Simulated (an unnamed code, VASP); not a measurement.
# SnTe: VASP beside the unnamed code, part 2 of 2

Wanted: the spread between two codes on one cell, functional and k mesh. The cell is taken from a series of runs on this material, whose earlier steps may have relaxed, scaled, displaced or heated it; both programs get it as it stands.

VASP 6.6.1 and the unnamed code.

So far: The starting structure; the unnamed code: single point, PBE, spin-orbit coupling.

## (3) VASP: single point, PBE, spin-orbit coupling

Level of this step: PBE, spin-orbit coupling; plane waves and PAW (Sn_d, Te) (VASP).

The same cell, functional, mesh and smearing now go to VASP, with its own data sets.

Lines of VASP's logs that name or quote its potential files are left out.

File INCAR:

```
SYSTEM = SnTe
PREC = Accurate
ENCUT = 400
EDIFF = 1E-06
NELM = 200
ISMEAR = -1
SIGMA = 0.02
LREAL = .FALSE.
ALGO = Normal
GGA = PE
LNONCOLLINEAR = .TRUE.
MAGMOM = 0 0 0 0 0 0 0 0 0 0 0 0 0 0 0 0 0 0 0 0 0 0 0 0 0 0 0 0 0 0 0 0 0 0 0 0
NBANDS = 148
GGA_COMPAT = .FALSE.
LASPH = .TRUE.
LSORBIT = .TRUE.
LORBIT = 11
LWAVE = .FALSE.
LCHARG = .FALSE.
ISIF = 2
LDIPOL = .TRUE.
IDIPOL = 3
DIPOL = 0.5 0.5 0.5
LVHAR = .TRUE.
EFERMI = MIDGAP
NELMDL = -8
```

File POSCAR:

```
SnTe
1.0
    4.6516617179      0.0000000000      0.0000000000
    0.0000000000      4.5012609726      0.0000000000
    0.0000000000      0.0000000000     53.5000000000
Sn Te
6 6
Direct
    0.0794485047      0.2500000000      0.3586322393
    0.5790509245      0.7500000000      0.4145226432
    0.9240220555      0.7500000000      0.5292745012
    0.4240220555      0.2500000000      0.4707254988
    0.0790509245      0.2500000000      0.5854773568
    0.5794485047      0.7500000000      0.6413677607
    0.5205384557      0.7500000000      0.3594920560
    0.0186134616      0.2500000000      0.4131505321
    0.4883265980      0.2500000000      0.5256153150
    0.9883265980      0.7500000000      0.4743846850
    0.5186134616      0.7500000000      0.5868494679
    0.0205384557      0.2500000000      0.6405079440
```

File KPOINTS:

```
Automatic mesh
0
Gamma
4 4 1
0 0 0
```

PAW data sets: Sn_d and Te (PBE family, release 64).

On the command line:

```sh
> export OMP_NUM_THREADS=4
> mpirun -np 1 vasp_ncl
```

Numbers of over 12 decimals in the logs are rounded to 6 here.

The log of the run:

```text
[banner, memory and clock lines left out]
running    1 mpi-ranks, on    1 nodes
 distrk:  each k-point on    1 cores,    1 groups
 distr:  one band on    1 cores,    1 groups
 Offloading initialized ...    1 GPUs detected
 POSCAR found type information on POSCAR SnTe
 POSCAR found :  2 types and      12 ions
 LDA part: xc-table for (Slater+PW92), standard interpolation
|                                                                             |
|           W    W    AA    RRRRR   N    N  II  N    N   GGGG   !!!           |
|           W    W   A  A   R    R  NN   N  II  NN   N  G    G  !!!           |
|           W    W  A    A  R    R  N N  N  II  N N  N  G       !!!           |
|           W WW W  AAAAAA  RRRRR   N  N N  II  N  N N  G  GGG   !            |
|           WW  WW  A    A  R   R   N   NN  II  N   NN  G    G                |
|           W    W  A    A  R    R  N    N  II  N    N   GGGG   !!!           |
|                                                                             |
|     One of the lattice vectors is very long (>50 A), but AMIN is rather     |
|     large. This can spoil convergence since charge sloshing might occur     |
|     along the long lattice vector. If problems with convergence are         |
|     observed, try to decrease AMIN to a smaller value (e.g. 0.01).          |
|     Note: This warning only applies if the self-consistency cycle is        |
|     used.                                                                   |
|                                                                             |

 POSCAR, INCAR and KPOINTS ok, starting setup
 FFT: planning ... GRIDC
 FFT: planning ... GRID_SOFT
 FFT: planning ... GRID
 WAVECAR not read
 entering main loop
       N       E                     dE             d eps       ncg     rms          rms(c)
DAV:   1     0.921099433581E+03    0.92110E+03   -0.45765E+04  4352   0.115E+03
DAV:   2     0.607841223444E+02   -0.86032E+03   -0.84034E+03  4152   0.295E+02
DAV:   3    -0.406020029067E+02   -0.10139E+03   -0.99452E+02  4168   0.127E+02
DAV:   4    -0.459207145778E+02   -0.53187E+01   -0.52757E+01  4136   0.315E+01
DAV:   5    -0.461903837222E+02   -0.26967E+00   -0.26930E+00  4904   0.643E+00
DAV:   6    -0.461989214432E+02   -0.85377E-02   -0.85356E-02  5196   0.114E+00
DAV:   7    -0.461992273679E+02   -0.30592E-03   -0.30590E-03  5460   0.189E-01
DAV:   8    -0.461992350198E+02   -0.76519E-05   -0.76516E-05  5248   0.337E-02    0.125E+01
DAV:   9    -0.457688428396E+02    0.43039E+00   -0.69909E-01  4348   0.376E+00    0.810E+00
DAV:  10    -0.457536180435E+02    0.15225E-01   -0.32787E-01  4528   0.167E+00    0.431E+00
DAV:  11    -0.457548660532E+02   -0.12480E-02   -0.53776E-02  4708   0.793E-01    0.824E-01
DAV:  12    -0.457485457031E+02    0.63204E-02   -0.10153E-02  4344   0.534E-01    0.596E-01
DAV:  13    -0.457477194810E+02    0.82622E-03   -0.54761E-03  4196   0.263E-01    0.261E-01
DAV:  14    -0.457468018987E+02    0.91758E-03   -0.11913E-03  4484   0.127E-01    0.828E-02
[...]
DAV:  23    -0.457472814417E+02   -0.93566E-04   -0.19540E-06  2816   0.302E-03    0.381E-03
DAV:  24    -0.457473124324E+02   -0.30991E-04   -0.61036E-07  2788   0.154E-03    0.254E-03
DAV:  25    -0.457473331595E+02   -0.20727E-04   -0.16592E-07  2440   0.102E-03    0.762E-04
DAV:  26    -0.457473545080E+02   -0.21349E-04   -0.42140E-07  2536   0.108E-03    0.575E-04
DAV:  27    -0.457473591397E+02   -0.46317E-05   -0.15656E-07  2516   0.738E-04    0.576E-04
DAV:  28    -0.457473677934E+02   -0.86537E-05   -0.14550E-07  2264   0.610E-04    0.254E-04
DAV:  29    -0.457473708898E+02   -0.30964E-05   -0.76723E-08  2412   0.417E-04    0.120E-04
DAV:  30    -0.457473718264E+02   -0.93660E-06   -0.11375E-08  2284   0.254E-04
   1 F= -.45747372E+02 E0= -.45747372E+02  d E =-.450570E-10  mag=    -0.0000    -0.0000    -0.0000
```

From OUTCAR (step 3):

```text
ion  position               nearest neighbor table
   1  0.079  0.250  0.359-   8 2.93   7 3.05   7 3.05   7 3.44   7 3.44
   2  0.579  0.750  0.415-   7 2.96   8 3.04   8 3.04   8 3.44   8 3.44
   3  0.924  0.750  0.529-  10 2.95   9 3.03   9 3.03   9 3.46   9 3.46  11 3.61
   4  0.424  0.250  0.471-   9 2.95  10 3.03  10 3.03  10 3.46  10 3.46   8 3.61
   5  0.079  0.250  0.585-  12 2.96  11 3.04  11 3.04  11 3.44  11 3.44
   6  0.579  0.750  0.641-  11 2.93  12 3.05  12 3.05  12 3.44  12 3.44
   7  0.521  0.750  0.359-   2 2.96   1 3.05   1 3.05   1 3.44   1 3.44
   8  0.019  0.250  0.413-   1 2.93   2 3.04   2 3.04   2 3.44   2 3.44   4 3.61
   9  0.488  0.250  0.526-   4 2.95   3 3.03   3 3.03   3 3.46   3 3.46
  10  0.988  0.750  0.474-   3 2.95   4 3.03   4 3.03   4 3.46   4 3.46
  11  0.519  0.750  0.587-   6 2.93   5 3.04   5 3.04   5 3.44   5 3.44   3 3.61
  12  0.021  0.250  0.641-   5 2.96   6 3.05   6 3.05   6 3.44   6 3.44

  LATTYP: Found a simple orthorhombic cell.
 ALAT       =     4.5012609726
 B/A-ratio  =     1.0334130250
 C/A-ratio  =    11.8855583637

 Subroutine GETGRP returns: Found  4 space group operations
 (whereof  1 operations were pure point group operations)

The static configuration has the point symmetry C_1 .
 The point group associated with its full space group is C_2v.

 Found     12 irreducible k-points:

   k-points           NKPTS =     12   k-points in BZ     NKDIM =     12   number of bands    NBANDS=    148

   dimension x,y,z NGX =    30 NGY =   30 NGZ =  350
   dimension x,y,z NGXF=    60 NGYF=   60 NGZF=  700

   ENCUT  =  400.0 eV  29.40 Ry    5.42 a.u.   7.59  7.34 87.24*2*pi/ulx,y,z

   NELECT =     120.0000    total number of electrons

 k-points in reciprocal lattice and weights: Automatic mesh
   0.00000000  0.00000000  0.00000000       0.063
   0.25000000  0.00000000  0.00000000       0.063
  -0.25000000  0.00000000  0.00000000       0.063
   0.50000000  0.00000000  0.00000000       0.063
   0.00000000  0.25000000  0.00000000       0.125
   0.25000000  0.25000000  0.00000000       0.125
  -0.25000000 -0.25000000  0.00000000       0.125
   0.50000000  0.25000000  0.00000000       0.125
   0.00000000  0.50000000  0.00000000       0.063
   0.25000000  0.50000000  0.00000000       0.063
  -0.25000000  0.50000000  0.00000000       0.063
   0.50000000  0.50000000  0.00000000       0.063

 dipolmoment           0.000000      0.000000      0.000000 electrons x Angstroem

 average (electrostatic) potential at core
       1-107.6834       2-107.7366       3-107.7056       4-107.7056       5-107.7366
       6-107.6834       7 -94.7879       8 -94.9077       9 -94.8543      10 -94.8543
      11 -94.9077      12 -94.7879

 E-fermi :  -0.4671

 k-point     1 :       0.0000    0.0000    0.0000
  band No.  band energies     occupation
    ...
    116      -1.3527      1.00000
    117      -1.1088      1.00000
    118      -1.1088      1.00000
    119      -1.0501      1.00000
    120      -1.0501      1.00000
    121       0.0021      0.00000
    122       0.0021      0.00000
    123       0.9348      0.00000
    124       0.9348      0.00000
    125       1.7470      0.00000
    ...

 k-point     2 :       0.2500    0.0000    0.0000
  band No.  band energies     occupation
    ...
    116      -1.3133      1.00000
    117      -1.0372      1.00000
    118      -1.0372      1.00000
    119      -0.9480      1.00000
    120      -0.9480      1.00000
    121      -0.0149      0.00000
    122      -0.0149      0.00000
    123       0.7773      0.00000
    124       0.7773      0.00000
    125       0.8997      0.00000
    ...

 k-point     3 :      -0.2500    0.0000    0.0000
  band No.  band energies     occupation
    ...
    116      -1.3133      1.00000
    117      -1.0372      1.00000
    118      -1.0372      1.00000
    119      -0.9480      1.00000
    120      -0.9480      1.00000
    121      -0.0149      0.00000
    122      -0.0149      0.00000
    123       0.7773      0.00000
    124       0.7773      0.00000
    125       0.8997      0.00000
    ...

  Total        1.8169717      2.4223380      2.4041858      0.0000000      0.0000000      0.0000000
  in kB        2.5987389      3.4645690      3.4386068      0.0000000      0.0000000      0.0000000
  external PRESSURE =       3.1673049 kB  Pullay stress =       0.0000000 kB

  energy-cutoff  :      400.00
  volume of cell :     1120.20
      direct lattice vectors                 reciprocal lattice vectors
     4.651661718  0.000000000  0.000000000     0.214976940  0.000000000  0.000000000
     0.000000000  4.501260973  0.000000000     0.000000000  0.222159969  0.000000000
     0.000000000  0.000000000 53.500000000     0.000000000  0.000000000  0.018691589

 POSITION                                       TOTAL-FORCE (eV/Angst)
 -----------------------------------------------------------------------------------
      0.36957      1.12532     19.18682        -0.008450     -0.000000      0.005749
      2.69355      3.37595     22.17696         0.007484      0.000000     -0.020003
      4.29824      3.37595     28.31619        -0.008597      0.000000      0.033640
      1.97241      1.12532     25.18381        -0.008597     -0.000000     -0.033640
      0.36772      1.12532     31.32304         0.007484      0.000000      0.020003
      2.69540      3.37595     34.31318        -0.008450     -0.000000     -0.005749
      2.42137      3.37595     19.23282         0.004119      0.000000     -0.101379
      0.08658      1.12532     22.10355        -0.001117      0.000000     -0.085604
      2.27153      1.12532     28.12042         0.006562      0.000000      0.005905
      4.59736      3.37595     25.37958         0.006562      0.000000     -0.005905
      2.41241      3.37595     31.39645        -0.001117      0.000000      0.085604
      0.09554      1.12532     34.26718         0.004119      0.000000      0.101379
 -----------------------------------------------------------------------------------
    total drift:                                0.002998      0.000000     -0.000000

  FREE ENERGIE OF THE ION-ELECTRON SYSTEM (eV)
  ---------------------------------------------------
  free  energy   TOTEN  =       -45.7473718264 eV

  energy  without entropy=      -45.7473718263  energy(sigma->0) =      -45.74737183

 vacuum level on the upper side and lower side of the slab         3.573         3.573

 Spin-Orbit-Coupling matrix elements
 Ion:    1  E_soc:     -0.0965586
 Ion:    2  E_soc:     -0.0927416
 Ion:    3  E_soc:     -0.0931175
 Ion:    4  E_soc:     -0.0931175
 Ion:    5  E_soc:     -0.0927416
 Ion:    6  E_soc:     -0.0965586
 Ion:    7  E_soc:     -0.2057857
 Ion:    8  E_soc:     -0.2035129
 Ion:    9  E_soc:     -0.2061223
 Ion:   10  E_soc:     -0.2061223
 Ion:   11  E_soc:     -0.2035129
 Ion:   12  E_soc:     -0.2057857

 total charge
# of ion       s       p       d       tot
------------------------------------------
    1        1.352   0.768   9.973  12.093
    2        1.347   0.761   9.979  12.086
    3        1.344   0.768   9.979  12.091
    4        1.344   0.768   9.979  12.091
    5        1.347   0.761   9.979  12.086
    6        1.352   0.768   9.973  12.093
    7        1.383   1.971   0.023   3.377
    8        1.387   1.964   0.028   3.378
    9        1.386   1.966   0.026   3.378
   10        1.386   1.966   0.026   3.378
   11        1.387   1.964   0.028   3.378
   12        1.383   1.971   0.023   3.377
--------------------------------------------------
tot         16.397  16.395  60.014  92.805

 magnetization (x)
# of ion       s       p       d       tot
------------------------------------------
    1       -0.000   0.000  -0.000  -0.000
    2       -0.000  -0.000   0.000  -0.000
    3       -0.000   0.000   0.000  -0.000
    4        0.000   0.000   0.000   0.000
    5        0.000   0.000   0.000   0.000
    6        0.000  -0.000   0.000   0.000
    7        0.000  -0.000  -0.000  -0.000
    8        0.000   0.000   0.000   0.000
    9        0.000   0.000   0.000   0.000
   10        0.000   0.000   0.000   0.000
   11        0.000   0.000  -0.000  -0.000
   12       -0.000   0.000   0.000   0.000
--------------------------------------------------
tot          0.000   0.000   0.000   0.000

 magnetization (y)
# of ion       s       p       d       tot
------------------------------------------
    1        0.000  -0.000   0.000   0.000
    2       -0.000   0.000  -0.000   0.000
    3        0.000   0.000   0.000   0.000
    4       -0.000  -0.000  -0.000  -0.000
    5        0.000  -0.000   0.000  -0.000
    6       -0.000   0.000  -0.000  -0.000
    7       -0.000  -0.000   0.000  -0.000
    8        0.000   0.000   0.000   0.000
    9        0.000   0.000  -0.000   0.000
   10       -0.000  -0.000   0.000  -0.000
   11       -0.000  -0.000  -0.000  -0.000
   12        0.000   0.000  -0.000   0.000
--------------------------------------------------
tot          0.000   0.000   0.000   0.000

 magnetization (z)
# of ion       s       p       d       tot
------------------------------------------
    1        0.000  -0.000   0.000  -0.000
    2        0.000   0.000   0.000   0.000
    3       -0.000   0.000   0.000  -0.000
    4       -0.000   0.000   0.000  -0.000
    5        0.000   0.000   0.000   0.000
    6        0.000  -0.000   0.000  -0.000
    7       -0.000   0.000   0.000  -0.000
    8        0.000   0.000  -0.000   0.000
    9        0.000   0.000   0.000   0.000
   10        0.000   0.000   0.000   0.000
   11        0.000   0.000  -0.000   0.000
   12       -0.000   0.000   0.000  -0.000
--------------------------------------------------
tot          0.000   0.000  -0.000  -0.000

[... 3 further parts left out ...]
```

## (4) Differences

Known differences besides the potentials themselves: spin-orbit coupling enters by fully relativistic files in the unnamed code and inside the spheres in VASP; the unnamed code cuts the interaction across the vacuum, VASP repeats the sheet with a dipole correction (LDIPOL); the data sets hold 180 valence electrons in the unnamed code (on its PAW fully relativistic soft_1 files) and 120 in VASP; the cutoff is 420 eV in the unnamed code and 400 eV in VASP. Total energies have different zeros and are not compared.

Compared:

```
              quantity  unnamed  VASP  difference
gap on the k mesh (eV)   0.902  0.904      -0.003
```

Forces on 8 of the 12 atoms, those with the largest forces and the largest differences (eV/Å; atoms numbered as in POSCAR):

```csv
atom,"unnamed code x, y, z","VASP x, y, z"
Sn2,"0.016, 0.000, -0.031","0.007, 0.000, -0.020"
Sn3,"-0.017, 0.000, 0.020","-0.009, 0.000, 0.034"
Sn5,"0.016, 0.000, 0.031","0.007, 0.000, 0.020"
Sn6,"0.001, 0.000, -0.019","-0.008, 0.000, -0.006"
Te7,"-0.006, 0.000, -0.090","0.004, 0.000, -0.101"
Te8,"-0.011, 0.000, -0.100","-0.001, 0.000, -0.086"
Te11,"-0.011, 0.000, 0.100","-0.001, 0.000, 0.086"
Te12,"-0.006, 0.000, 0.090","0.004, 0.000, 0.101"
```

The forces differ by 9.1 meV/Å r.m.s., which is 27.7 % of the r.m.s. force of 0.033 eV/Å (both taken over all components). A gap on the mesh is an upper bound, since the band edges may lie between its points. Where the cell holds vacuum, a pressure given here is an average over it and none of the material.

## (5) Summary of results

```yaml
r_m_s_force_difference_single_point_pbe_spin_orbit_coupling: 9.1 meV/Å
```

What this shows: The r.m.s. force difference is 9.1 meV/Å (single point, PBE, spin-orbit coupling), within the 12 meV/Å picked in this series as the mark of a large difference. The data sets hold unlike numbers of valence electrons (180 in the unnamed code and 120 in VASP), so part of the differences may come from the potentials. How closely two codes agree says nothing of how well the functional describes the real material.

[Lines on the potential files, build, host, timing and source positions are cut from VASP's logs without a mark.]

[Logs are printed without paths, hosts, clocks, repeated set-up lines and the standing remarks that a program may print on its own settings, such as how far it seeks lower states.]

[Hosts, paths, dates, database ids (printed as entryN), source tags and the programs' standing remarks are cut or masked in the printed files.]

[VASP runs that did not converge can be left out without a line of their own.]
